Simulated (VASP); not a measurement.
VASP ran on this input.

### KPOINTS
```
Automatic mesh
0
Gamma
5 5 5
0 0 0
```

**INCAR**
```
SYSTEM = CsI
PREC = Accurate
ENCUT = 400
EDIFF = 1E-6
NELM = 100
ALGO = Normal
LREAL = .FALSE.
LASPH = .TRUE.
ISMEAR = 0
SIGMA = 0.05
GGA = PE
LMAXMIX = 4
LWAVE = .FALSE.
LCHARG = .FALSE.
ISIF = 2
IBRION = 0
NSW = 3
TEBEG = 300
```

File POSCAR:
```
CsI
1
    4.6614000000     0.0000000000     0.0000000000
    0.0000000000     4.6614000000     0.0000000000
    0.0000000000     0.0000000000     4.6614000000
Cs I
1 1
Direct
  0.0000000000   0.0000000000   0.0000000000
  0.5000000000   0.5000000000   0.5000000000
```

POTCAR, in this order: Cs_sv I (PBE.64 set). Program: vasp_std.

VASP stopped with a fatal error before the first electronic step.

Read the input: what went wrong, and how is it fixed?

The cause: molecular dynamics (IBRION = 0) was asked for without POTIM. VASP stops with an error: Fatal error! IBRION=0, but no entry for POTIM on file INCAR. MUST be specified! ----> I REFUSE TO CONTINUE WITH THIS SICK JOB ... BYE!!! <---- To mend it, set POTIM to the time step in fs (1 to 2 fs suits most solids). The plain static run on this cell (PBE GGA, plane waves, VASP's PBE PAW potentials (set 64)) converges, and its OSZICAR ends with
```
   1 F= -.54423863E+01 E0= -.54423863E+01  d E =-.691961E-11
```

The compound is CsI in the CsCl type structure. The cell was not relaxed at this level.
